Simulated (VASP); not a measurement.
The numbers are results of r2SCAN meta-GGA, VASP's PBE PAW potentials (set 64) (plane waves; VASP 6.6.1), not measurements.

The input files of a VASP run:

**INCAR**
```
LASPH=.TRUE.   ! aspherical one-centre terms
SYSTEM=AuAl2
IBRION=2   ! conjugate gradients
NELM=100   ! most electronic steps
PREC=Accurate
EDIFF=1E-6
EDIFFG=-0.02   ! ionic stop
LMIXTAU=.TRUE.
LWAVE=.FALSE.
NSW=60   ! most ionic steps
ALGO=Normal   ! blocked Davidson
LCHARG=.FALSE.
ISIF=3   ! ions, shape and volume
LREAL=.FALSE.
LMAXMIX=6   ! l cut-off of mixed one-centre charges
ENCUT=400   ! plane-wave cut-off (eV)
SIGMA=0.1
ISMEAR=1   ! Methfessel-Paxton
METAGGA=R2SCAN
```

KPOINTS:
```
Automatic
0
G
  8 8 8
0 0 0
```

File POSCAR:
```
AuAl2
1.0
  0.0000000000   3.0000000000   3.0000000000
  3.0000000000   0.0000000000   3.0000000000
  3.0000000000   3.0000000000   0.0000000000
Al Au
2 1
Cart
  1.5000000000   1.5000000000   1.5000000000
  4.5000000000   4.5000000000   4.5000000000
  0.0000000000   0.0000000000   0.0000000000
```

POTCAR, in this order: Al Au (PBE.64 set). Program: vasp_std.

Output

**OUTCAR**
```
 ion  position               nearest neighbor table
   1  0.250  0.250  0.250-   3 2.60   3 2.60   3 2.60   3 2.60   2 3.00   2 3.00   2 3.00   2 3.00
                             2 3.00   2 3.00
   2  0.750  0.750  0.750-   3 2.60   3 2.60   3 2.60   3 2.60   1 3.00   1 3.00   1 3.00   1 3.00
                             1 3.00   1 3.00
   3  0.000  0.000  0.000-   2 2.60   2 2.60   2 2.60   1 2.60   2 2.60   1 2.60   1 2.60   1 2.60
  LATTYP: Found a face centered cubic cell.
 ALAT       =     6.0000000000
 Subroutine PRICEL returns:
 Original cell was already a primitive cell.
 Subroutine GETGRP returns: Found 48 space group operations
The static configuration has the point symmetry O_h .
The dynamic configuration has the point symmetry O_h .
 Subroutine INISYM returns: Found 48 space group operations
 Subroutine IBZKPT returns following result:
 Found     29 irreducible k-points:

 Following reciprocal coordinates:
            Coordinates               Weight
  0.000000  0.000000  0.000000      1.000000
  0.125000  0.000000  0.000000      8.000000
  0.250000  0.000000  0.000000      8.000000
  0.375000  0.000000  0.000000      8.000000
  0.500000  0.000000  0.000000      4.000000
  0.125000  0.125000  0.000000      6.000000
  0.250000  0.125000  0.000000     24.000000
  0.375000  0.125000  0.000000     24.000000
  0.500000  0.125000  0.000000     24.000000
 -0.375000  0.125000  0.000000     24.000000
 -0.250000  0.125000  0.000000     24.000000
 -0.125000  0.125000  0.000000     12.000000
  0.250000  0.250000  0.000000      6.000000
  0.375000  0.250000  0.000000     24.000000
  0.500000  0.250000  0.000000     24.000000
 -0.375000  0.250000  0.000000     24.000000
 -0.250000  0.250000  0.000000     12.000000
  0.375000  0.375000  0.000000      6.000000
  0.500000  0.375000  0.000000     24.000000
 -0.375000  0.375000  0.000000     12.000000
  0.500000  0.500000  0.000000      3.000000
...
```

### OSZICAR
```
       N       E                     dE             d eps       ncg     rms          rms(c)
DAV:   1    -0.107908328270E+02   -0.10791E+02   -0.63278E+03   780   0.969E+02
DAV:   2    -0.694483410873E+02   -0.58658E+02   -0.54462E+02   800   0.185E+02
DAV:   3    -0.708893208642E+02   -0.14410E+01   -0.14171E+01   868   0.279E+01
DAV:   4    -0.709012922671E+02   -0.11971E-01   -0.11970E-01   820   0.299E+00
DAV:   5    -0.709015062089E+02   -0.21394E-03   -0.21393E-03   876   0.424E-01    0.102E+01
DAV:   6    -0.655542592145E+02    0.53472E+01   -0.90384E+00   784   0.357E+01    0.554E+00
DAV:   7    -0.654777542254E+02    0.76505E-01   -0.62436E-01   756   0.877E+00    0.241E+00
DAV:   8    -0.655439093633E+02   -0.66155E-01   -0.12665E-01   724   0.262E+00    0.579E-01
DAV:   9    -0.655216396250E+02    0.22270E-01   -0.49165E-02   724   0.183E+00    0.195E-01
DAV:  10    -0.655529524020E+02   -0.31313E-01   -0.17194E-02   720   0.112E+00    0.140E-01
DAV:  11    -0.655526099326E+02    0.34247E-03   -0.80838E-04   796   0.301E-01    0.598E-02
DAV:  12    -0.655530727866E+02   -0.46285E-03   -0.78146E-04   712   0.307E-01    0.130E-02
DAV:  13    -0.655530120638E+02    0.60723E-04   -0.18329E-04   728   0.160E-01    0.106E-02
DAV:  14    -0.655530055414E+02    0.65225E-05   -0.25062E-06   796   0.179E-02    0.720E-03
DAV:  15    -0.655530036737E+02    0.18677E-05   -0.13372E-06   520   0.125E-02    0.119E-03
DAV:  16    -0.655530035153E+02    0.15843E-06   -0.19046E-07   384   0.461E-03
   1 F= -.65553004E+02 E0= -.65552843E+02  d E =-.655530E+02
```

### OUTCAR
```
------------------------ aborting loop because EDIFF is reached ----------------------------------------
  FORCE on cell =-STRESS in cart. coord.  units (eV):
  Direction    XX          YY          ZZ          XY          YZ          ZX
  --------------------------------------------------------------------------------------
  Total        0.0134676      0.0134676      0.0134676     -0.0000000      0.0000000      0.0000000
  in kB        0.3995835      0.3995835      0.3995835     -0.0000000      0.0000000      0.0000000
  external PRESSURE =       0.3995835 kB  Pullay stress =       0.0000000 kB
  volume of cell :       54.00
      direct lattice vectors                 reciprocal lattice vectors
     0.000000000  3.000000000  3.000000000    -0.166666667  0.166666667  0.166666667
     3.000000000  0.000000000  3.000000000     0.166666667 -0.166666667  0.166666667
     3.000000000  3.000000000  0.000000000     0.166666667  0.166666667 -0.166666667
 POSITION                                       TOTAL-FORCE (eV/Angst)
 -----------------------------------------------------------------------------------
      1.50000      1.50000      1.50000         0.000000      0.000000      0.000000
      4.50000      4.50000      4.50000        -0.000000     -0.000000     -0.000000
      0.00000      0.00000      0.00000        -0.000000      0.000000     -0.000000
 -----------------------------------------------------------------------------------
    total drift:                               -0.000000     -0.000000      0.000000
  FREE ENERGIE OF THE ION-ELECTRON SYSTEM (eV)
  ---------------------------------------------------
  free  energy   TOTEN  =       -65.5530035153 eV

  energy  without entropy=      -65.5525233373  energy(sigma->0) =      -65.55284346

 reached required accuracy - stopping structural energy minimisation
```
(Selected blocks of OUTCAR.)

OUTCAR:
```
 val. band max:        7.6201342955   @ k =   0.3750   0.1250   0.0000

 cond. band min:       7.7589520411   @ k =   0.3750   0.1250   0.0000


 Fermi energy:         7.7263697174

 k-point     1 :       0.0000    0.0000    0.0000
  band No.  band energies     occupation
      1      -3.3864      2.00000
      2       0.7634      2.00000
      3       0.7634      2.00000
      4       0.7634      2.00000
      5       1.7655      2.00000
      6       1.7655      2.00000
      7      10.6140      0.00000
      8      10.7602      0.00000
      9      10.7602      0.00000
     10      10.7602      0.00000
     11      11.8960      0.00000
     12      11.8960      0.00000

 k-point     2 :       0.1250    0.0000    0.0000
  band No.  band energies     occupation
      1      -3.1709      2.00000
      2       0.7013      2.00000
      3       0.8172      2.00000
      4       0.8172      2.00000
      5       1.7561      2.00000
      6       1.7561      2.00000
      7       8.3468     -0.00000
      8      10.0571      0.00000
      9      10.0571      0.00000
     10      10.7649      0.00000
     11      12.6098      0.00000
     12      12.6098      0.00000

 k-point     3 :       0.2500    0.0000    0.0000
  band No.  band energies     occupation
      1      -2.5556      2.00000
      2       0.5839      2.00000
      3       0.9305      2.00000
      4       0.9305      2.00000
      5       1.7671      2.00000
      6       1.7671      2.00000
      7       5.6194      2.00000
      8       9.0949     -0.00000
      9       9.0949     -0.00000
     10      11.0423      0.00000
     11      12.3821      0.00000
     12      12.3821      0.00000

 k-point     4 :       0.3750    0.0000    0.0000
  band No.  band energies     occupation
      1      -1.7079      2.00000
      2       0.6150      2.00000
      3       1.0044      2.00000
      4       1.0044      2.00000
      5       1.8464      2.00000
      6       1.8464      2.00000
...
```

Unless said otherwise, spin-orbit coupling is left out, though it shifts the bands of the heavy elements here.

The compound is AuAl2 in the fluorite structure. Ions and cell were free to relax at this level, but the starting cell (a = 6.0 Å) already met the stopping criterion, so the run ended after one ionic step with the cell unchanged. The electron count is odd and the run is not spin-polarised, which forces a metal.
